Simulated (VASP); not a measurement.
```yaml
crystal:
  lattice:
    - [1.81494, -3.01782, 0.00000]
    - [1.81494, 3.01782, 0.00000]
    - [0.00000, 0.00000, 5.59080]
  atoms:
    - { symbol: Dy, position: [0.33333, 0.66667, 0.25000] }
    - { symbol: Dy, position: [0.66667, 0.33333, 0.75000] }
```

The numbers are results of PBE GGA, VASP's PBE PAW potentials (set 64) (plane waves; VASP), not measurements. Numerical set-up: 480 eV cut-off, 10×10×6 Γ-centred mesh, first-order Methfessel-Paxton smearing of 0.10 eV, potentials Dy_3.

The 4f electrons are frozen in the core of the lanthanide potential, so 4f levels, which can set the real gap, and their magnetism are missing.

Task: Estimate the energy per atom (σ→0), pressure, largest force, band gap (on the k-mesh) with the smallest direct gap where there is one.

Result: 
| Quantity | Result |
|---|---|
| band gap (on the k-mesh) | none (metal, semimetal or under 0.01 eV) |
| energy per atom (σ→0) | -4.524 eV/atom |
| pressure | 1.85 GPa |
| largest force | 0.057 eV/Å |

The absolute energy has meaning only against runs of the same code, potentials and settings.

The compound is Dy in the hcp structure. This cell was strained or had an atom moved on purpose.
